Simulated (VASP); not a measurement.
**BeTe: relaxation of cell and atoms with PBE**

The system is BeTe.

```xyz
4
Lattice="3.9951 0.0000 0.0000 -1.9975 3.4598 0.0000 0.0000 0.0000 6.5859" Properties=species:S:1:pos:R:3 pbc="T T T"
Be    0.0000    2.3066    0.0029
Be    1.9975    1.1533    3.2958
Te    1.9975    1.1533    5.7589
Te    0.0000    2.3066    2.4660
```

The cell was built by a generator and needn't be a form met in nature.

```json
{
 "Program": "VASP 6.6.1",
 "Task": "relaxation of cell and atoms",
 "Functional": "PBE",
 "Potentials or basis": "VASP PAW PBE potentials, release 64 (Be, Te)",
 "Cutoff": "520 eV",
 "k mesh": "7 × 7 × 4",
 "Occupations": "gaussian, width 0.03 eV",
 "Spin": "no spin polarisation",
 "Further INCAR settings": "ALGO = Normal; EDIFF = 1e-07; IBRION = 2; POTIM = 0.3; EDIFFG = -0.005; NSW = 60; ISIF = 3"
}
```

```json
{
 "Relaxed volume": "22.77 Å³/atom",
 "Relaxed cell": "a = 3.994 Å, b = 3.994 Å, c = 6.591 Å, α = 90.00°, β = 90.00°, γ = 120.00°",
 "Space group after relaxing (to 0.05 Å)": "P6_3mc (No. 186)",
 "Energy gained by relaxing": "0.0 meV/atom",
 "Ionic steps": "3",
 "Pressure after relaxing": "0.0 GPa",
 "Band gap on the k mesh": "2.27 eV, indirect (least direct gap 2.71 eV)"
}
```

Forces in eV/Å, atoms in the order of the input:
```
Be   0.000  0.000  0.002
Be   0.000  0.000  0.002
Te   0.000  0.000 -0.002
Te   0.000  0.000 -0.002
```

Final structure:
```
Be Te
1.0
     3.99426    0.00000    0.00000
    -1.99713    3.45913    0.00000
     0.00000    0.00000    6.59102
Be Te
2 2
Cartesian
  0.0000 2.3061 0.0036
  1.9971 1.1530 3.2991
  1.9971 1.1530 5.7627
  0.0000 2.3061 2.4671
```

Levels at points of the mesh, in eV from the valence-band top:
| k point | band 6 | band 7 | band 8 | band 9 | band 10 | band 11 |
| --- | --- | --- | --- | --- | --- | --- |
| (0.00, 0.00, 0.00) | -0.18 | 0.00 | 0.00 | 2.71 | 3.39 | 3.39 |
| (0.00, 0.00, 0.50) | -0.69 | -0.69 | -0.69 | 3.19 | 3.19 | 4.21 |

It took 45 s on 1 thread of Intel(R) Xeon(R) Platinum 8259CL CPU @ 2.50GHz (Skylake/Cascade Lake), with other jobs on the host, peak memory 0.21 GiB.

Caveat: spin-orbit coupling is left out, which moves the levels of the heavy elements; an odd mesh through Γ misses points on the zone boundary, where band edges often lie.
